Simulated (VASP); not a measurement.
Output of a VASP run:

OSZICAR:
```
       N       E                     dE             d eps       ncg     rms          rms(c)
DAV:   1     0.956540316983E+02    0.95654E+02   -0.11171E+04   848   0.130E+03
DAV:   2    -0.186656349591E+02   -0.11432E+03   -0.11097E+03  1057   0.258E+02
DAV:   3    -0.246128323602E+02   -0.59472E+01   -0.59348E+01  1197   0.525E+01
DAV:   4    -0.246816153071E+02   -0.68783E-01   -0.68764E-01  1085   0.678E+00
DAV:   5    -0.246832055624E+02   -0.15903E-02   -0.15900E-02  1211   0.931E-01    0.497E+01
DAV:   6    -0.229847931935E+02    0.16984E+01   -0.57167E+00   980   0.120E+01    0.372E+01
DAV:   7    -0.229369337193E+02    0.47859E-01   -0.17037E+00  1148   0.826E+00    0.365E+00
DAV:   8    -0.228856984470E+02    0.51235E-01   -0.25062E-01  1001   0.321E+00    0.176E+00
DAV:   9    -0.228824117040E+02    0.32867E-02   -0.29759E-02  1199   0.111E+00    0.809E-01
DAV:  10    -0.228824737573E+02   -0.62053E-04   -0.28166E-03  1106   0.319E-01    0.323E-01
DAV:  11    -0.228825632430E+02   -0.89486E-04   -0.47186E-04  1197   0.138E-01    0.365E-01
DAV:  12    -0.228825294726E+02    0.33770E-04   -0.13571E-04  1113   0.642E-02    0.546E-02
DAV:  13    -0.228825313638E+02   -0.18912E-05   -0.75085E-06  1120   0.202E-02    0.117E-02
DAV:  14    -0.228825315719E+02   -0.20805E-06   -0.99771E-07  1213   0.666E-03    0.342E-03
DAV:  15    -0.228825316234E+02   -0.51540E-07   -0.71605E-08   756   0.200E-03
   1 F= -.23528837E+02 E0= -.23528837E+02  d E =-.235288E+02
       N       E                     dE             d eps       ncg     rms          rms(c)
DAV:   1    -0.228825632078E+02   -0.31636E-04   -0.90267E-04   924   0.170E-01    0.354E-02
DAV:   2    -0.228825669212E+02   -0.37134E-05   -0.41626E-05  1183   0.395E-02    0.218E-02
DAV:   3    -0.228825668683E+02    0.52962E-07   -0.70284E-07  1106   0.606E-03
   2 F= -.23528849E+02 E0= -.23528849E+02  d E =-.123931E-04
```

OUTCAR:
```
------------------------ aborting loop because EDIFF is reached ----------------------------------------
 Edisp (eV)   -0.64628
  FORCE on cell =-STRESS in cart. coord.  units (eV):
  Direction    XX          YY          ZZ          XY          YZ          ZX
  --------------------------------------------------------------------------------------
  Total       0.02573     0.02573     0.02678     0.00000     0.00000     0.00000
  in kB       0.62025     0.62025     0.64553     0.00000     0.00000     0.00000
  external pressure =        0.63 kB  Pullay stress =        0.00 kB
  volume of cell :       66.46
      direct lattice vectors                 reciprocal lattice vectors
     1.809776684 -3.134624952 -0.000000000     0.276277181 -0.159508716 -0.000000000
     1.809776684  3.134624952  0.000000000     0.276277181  0.159508716  0.000000000
     0.000000000 -0.000000000  5.857953614     0.000000000 -0.000000000  0.170708078
  FREE ENERGIE OF THE ION-ELECTRON SYSTEM (eV)
  ---------------------------------------------------
  free  energy   TOTEN  =       -23.5288489801 eV

  energy  without entropy=      -23.5288489801  energy(sigma->0) =      -23.52884898

 reached required accuracy - stopping structural energy minimisation
```
(Selected blocks of OUTCAR.)

### POSCAR
```
HfS2
1
    1.8097064479    -3.1345033007     0.0000000000
    1.8097064479     3.1345033007     0.0000000000
    0.0000000000     0.0000000000     5.8584083235
Hf S
1 2
Direct
  0.0000000000   0.0000000000   1.0000000000
  0.3333330000   0.6666670000   0.2474323447
  0.6666670000   0.3333330000   0.7525676553
```

Task: Write an INCAR and KPOINTS that could have produced this output.

Result: Several could match; the one computed here: the input of the run itself, PBE GGA with D3 dispersion (zero damping), plane waves, VASP's PBE PAW potentials (set 64).

INCAR:
```
ALGO = Normal
EDIFF = 1E-7
EDIFFG = -0.01
ENCUT = 520
GGA = PE
IBRION = 2
ISIF = 4
ISMEAR = 0
IVDW = 11
LASPH = .TRUE.
LCHARG = .FALSE.
LMAXMIX = 6
LREAL = .FALSE.
LWAVE = .FALSE.
NELM = 100
NSW = 30
PREC = Accurate
SIGMA = 0.05
SYSTEM = HfS2
```

**KPOINTS**
```
Automatic mesh
0
G
 7 7 4
```

POTCAR, in this order: Hf_pv S (PBE.64 set). Program: vasp_std.

The compound is HfS2 in the 1T layered structure. This run relaxes it. Symmetry was kept, so distortions that lower it aren't found.
